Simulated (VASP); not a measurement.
Consider the following.

```yaml
crystal:
  lattice:
    - [0.00000, 2.69023, 2.75038]
    - [2.71339, 0.00000, 2.75038]
    - [2.71339, 2.69023, 0.00000]
  atoms:
    - { symbol: Si, position: [0.25000, 0.25000, 0.25000] }
    - { symbol: Si, position: [0.75000, 0.75000, 0.75000] }
    - { symbol: Ni, position: [0.98768, 0.01232, 0.01232] }
```

Computed with PBE GGA, VASP's PBE PAW potentials (set 64) (plane waves; VASP 6.6.1). Run with 400 eV cut-off, 9×9×9 Γ-centred mesh, first-order Methfessel-Paxton smearing of 0.10 eV, potentials Si Ni.

Task: Which forces act on the atoms, in eV/Å?

Result: 
```csv
atom,Fx,Fy,Fz
Si1,0.318,0.000,0.000
Si2,0.318,0.000,0.000
Ni3,-0.635,0.000,0.000
```

Task: Give the stress tensor in GPa (positive for a compressed cell).

Result: 
```
1.33  0.00  0.00
0.00  2.02  0.00
0.00  0.00  0.53
```
The pressure is its mean diagonal, 1.30 GPa.

The compound is NiSi2 in the fluorite structure. The cell was not relaxed at this level, atoms are displaced from their ideal sites. The run is not spin-polarised, so no magnetic state was tried.
